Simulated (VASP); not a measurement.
VASP runs on BaO (rock salt) share one base input (PBE GGA, plane waves, VASP's PBE PAW potentials (set 64)) and change the settings named in each case.

**INCAR**
```
EDIFF=1E-6
NELM=100
LREAL=.FALSE.   # projection in real space or not
ALGO=Normal
LASPH=.TRUE.
GGA=PE   # PBE
SIGMA=0.05   # width (eV)
LWAVE=.FALSE.
ENCUT=520
PREC=Accurate
ISIF=2
LMAXMIX=4   # l cut-off of mixed one-centre charges
ISMEAR=0   # Gaussian
LCHARG=.FALSE.
SYSTEM=BaO
```

KPOINTS:
```
Automatic mesh
0
Gamma
7 7 7
0 0 0
```

### POSCAR
```
BaO
1
    0.0000000000     2.8254000000     2.8254000000
    2.8254000000     0.0000000000     2.8254000000
    2.8254000000     2.8254000000     0.0000000000
Ba O
1 1
Direct
  0.0000000000   0.0000000000   0.0000000000
  0.5000000000   0.5000000000   0.5000000000
```

POTCAR, in this order: Ba_sv O (PBE.64 set). Program: vasp_std.

| change | pressure (GPa) | electronic steps |
|---|---|---|
| base run | -1.26 | 14 |
| ALGO = Fast | -1.25 | 18 |
| ALGO = VeryFast | -1.25 | 24 |
| ALGO = All | -1.26 | 19 |
| ALGO = Damped | -1.26 | 27 |
| ALGO = Conjugate | -1.26 | 19 |

The compound is BaO in the rock salt structure. The cell was not relaxed at this level.
